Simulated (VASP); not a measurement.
Output of a VASP run:

**OSZICAR**
```
       N       E                     dE             d eps       ncg     rms          rms(c)
DAV:   1    -0.685823811927E+02   -0.68582E+02   -0.14075E-04  4692   0.274E-01    0.215E-02
DAV:   2    -0.685823719847E+02    0.92081E-05   -0.37309E-04  5420   0.624E-01    0.231E-02
DAV:   3    -0.685822952468E+02    0.76738E-04   -0.87315E-05  3748   0.311E-01    0.204E-03
DAV:   4    -0.685822986905E+02   -0.34438E-05   -0.34847E-05  4696   0.363E-02    0.263E-03
DAV:   5    -0.685822991895E+02   -0.49898E-06   -0.50106E-06  2808   0.133E-02
   1 F= -.68582299E+02 E0= -.68576628E+02  d E =-.170143E-01
```

File OUTCAR:
```
------------------------ aborting loop because EDIFF is reached ----------------------------------------
  FORCE on cell =-STRESS in cart. coord.  units (eV):
  Direction    XX          YY          ZZ          XY          YZ          ZX
  --------------------------------------------------------------------------------------
  Total       -1.1126469      0.3846188      1.0242432      0.0000000      0.0000000     -0.0000000
  in kB       -2.4115867      0.8336352      2.2199777      0.0000000      0.0000000     -0.0000000
  external PRESSURE =       0.2140087 kB  Pullay stress =       0.0000000 kB
  volume of cell :      739.21
      direct lattice vectors                 reciprocal lattice vectors
     5.756766857  0.000000000  0.000000000     0.173708615  0.000000000  0.000000000
     0.000000000  4.070648711  0.000000000     0.000000000  0.245661090  0.000000000
     0.000000000  0.000000000 31.544438006     0.000000000  0.000000000  0.031701310
 POSITION                                       TOTAL-FORCE (eV/Angst)
 -----------------------------------------------------------------------------------
      0.74117      0.00000     22.90313        -0.000162      0.000000      0.033096
      2.13722      2.03532     22.90313         0.000162      0.000000      0.033096
      3.58635      2.03532     20.87106         0.002382      0.000000      0.043249
      5.04880      0.00000     20.87106        -0.002382     -0.000000      0.043249
      0.72392      0.00000     18.82249        -0.019655      0.000000      0.008430
      2.15447      2.03532     18.82249         0.019655      0.000000      0.008430
      3.59948      2.03532     16.78770         0.001354      0.000000     -0.001260
      5.03567      0.00000     16.78770        -0.001354      0.000000     -0.001260
      0.72110      0.00000     14.75674         0.001354      0.000000      0.001260
      2.15728      2.03532     14.75674        -0.001354     -0.000000      0.001260
      3.60230      2.03532     12.72195        -0.019655     -0.000000     -0.008430
      5.03285      0.00000     12.72195         0.019655      0.000000     -0.008430
      0.70797      0.00000     10.67338         0.002382      0.000000     -0.043249
      2.17042      2.03532     10.67338        -0.002382     -0.000000     -0.043249
      3.61955      2.03532      8.64131        -0.000162      0.000000     -0.033096
      5.01560      0.00000      8.64131         0.000162      0.000000     -0.033096
 -----------------------------------------------------------------------------------
    total drift:                                0.000000     -0.000000     -0.000000
  FREE ENERGIE OF THE ION-ELECTRON SYSTEM (eV)
  ---------------------------------------------------
  free  energy   TOTEN  =       -68.5822991895 eV

  energy  without entropy=      -68.5652849055  energy(sigma->0) =      -68.57662776

 total charge

# of ion       s       p       d       tot
------------------------------------------
    1        1.197   1.083  10.001  12.281
    2        1.197   1.083  10.001  12.281
    3        1.161   1.164  10.015  12.340
    4        1.161   1.164  10.015  12.340
    5        1.151   1.189  10.015  12.356
    6        1.151   1.189  10.015  12.356
    7        1.146   1.201  10.015  12.362
    8        1.146   1.201  10.015  12.362
    9        1.146   1.201  10.015  12.362
   10        1.146   1.201  10.015  12.362
   11        1.151   1.189  10.015  12.356
   12        1.151   1.189  10.015  12.356
   13        1.161   1.164  10.015  12.340
   14        1.161   1.164  10.015  12.340
   15        1.197   1.083  10.001  12.281
   16        1.197   1.083  10.001  12.281
--------------------------------------------------
tot         18.619  18.548 160.186 197.354
```
(Selected blocks of OUTCAR.)

POSCAR:
```
Ge(110) slab
1
    5.7567668567     0.0000000000     0.0000000000
    0.0000000000     4.0706487112     0.0000000000
    0.0000000000     0.0000000000    31.5444380062
Ge
16
Direct
  0.1287470607   0.0000000000   0.7260591984
  0.3712529393   0.5000000000   0.7260591984
  0.6229800082   0.5000000000   0.6616399412
  0.8770199918   1.0000000000   0.6616399412
  0.1257505291   0.0000000000   0.5966975717
  0.3742494709   0.5000000000   0.5966975717
  0.6252611961   0.5000000000   0.5321919915
  0.8747388039   1.0000000000   0.5321919915
  0.1252611961   0.0000000000   0.4678080085
  0.3747388039   0.5000000000   0.4678080085
  0.6257505291   0.5000000000   0.4033024283
  0.8742494709   0.0000000000   0.4033024283
  0.1229800082   1.0000000000   0.3383600588
  0.3770199918   0.5000000000   0.3383600588
  0.6287470607   0.5000000000   0.2739408016
  0.8712529393   1.0000000000   0.2739408016
```

**Question.** Write an INCAR and KPOINTS that could have produced this output.

**Answer.** One answer among several that fit: the input of the run itself, PBE GGA, plane waves, VASP's PBE PAW potentials (set 64).

**KPOINTS**
```
kpoints
0
Gamma
 5 7 1
0 0 0
```

### INCAR
```
! general
SYSTEM   =  Ge(110) slab
PREC     =  Normal
ENCUT    =  400
LREAL    =  .FALSE.   ! projection in real space or not
LASPH    =  .TRUE.

! electronic loop
EDIFF    =  1E-6   ! SCF stop (eV)
NELM     =  100   ! most electronic steps
NELMIN   =  4
ALGO     =  Normal
LMAXMIX  =  4

! smearing
ISMEAR   =  1
SIGMA    =  0.1   ! width (eV)

! functional
GGA      =  PE

! output
LWAVE    =  .FALSE.
LCHARG   =  .FALSE.
LORBIT   =  11
LVHAR    =  .TRUE.

! other
LDIPOL   =  .TRUE.
IDIPOL   =  3
DIPOL    =  0.5 0.5 0.5
```

POTCAR, in this order: Ge_d (PBE.64 set). Program: vasp_std. Read from the step before: WAVECAR.

The cell is a thin slab with vacuum, built from Ge (diamond): (110) face.
